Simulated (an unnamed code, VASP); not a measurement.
## One calculation of TaWC (an interface model), two programs

```
Ta C W
1.0
     3.16462    0.00000    0.00000
     0.00000    3.16462    0.00000
     0.00000    0.00000   25.85785
Ta C W
4 4 4
Direct
  0.00000 0.00000 0.23204
  0.50000 0.50000 0.31645
  0.00000 0.00000 0.40288
  0.50000 0.50000 0.49092
  0.50000 0.50000 0.23204
  0.00000 0.00000 0.31451
  0.50000 0.50000 0.40348
  0.00000 0.00000 0.48613
  0.00000 0.00000 0.56807
  0.50000 0.50000 0.62526
  0.00000 0.00000 0.69055
  0.50000 0.50000 0.74454
```

Alike in both runs: functional PBE; k mesh 10 × 10 × 1; occupations methfessel-paxton of order 1, width 0.1 eV; no spin polarisation.

The unnamed code relaxed the structure, and its values are those at the end. VASP's run is a single point on that final structure, the one shown.

|  | VASP | unnamed code |
| --- | --- | --- |
| version | VASP 6.6.1 | unnamed code |
| potentials or method | VASP PAW PBE potentials, release 64 (Ta_pv, C, W_sv) | scalar-relativistic, plane waves, PAW |
| plane-wave cutoff (eV) | 520 | 420 |
| valence electrons in the cell | 116 | 124 |

```tsv
	VASP	unnamed code	unnamed code less VASP
gap on the k mesh at the Fermi level (eV)	none	none	-
rms of the force components (eV/Å)	0.410	0.410	+0.0003
```

A gap of «none» marks a metal or a gap that the smearing closes. The functional is the same, so the differences come from potentials, cutoffs and numerics. The two sets of potentials don't hold the same shells in valence. The unnamed code warned: «vacuum_below_fermi».

The runs have no spin-orbit coupling, so splittings on Ta, W are missing.

Run times:

- unnamed code: 30 s of wall time on 4 threads of an Intel Xeon 6975P-C (Granite Rapids), started by `dft run input.yaml --threads 4 --pin off --max-ram 10240MiB --backend cpu --events-out ev --progress --plain --runs-dir out`.

Each time is that of a single run on a host shared with other jobs, which can slow it. The unnamed code's time covers its whole relaxation, of 4 steps. The unnamed code was a development build. These times show the scale of the cost.
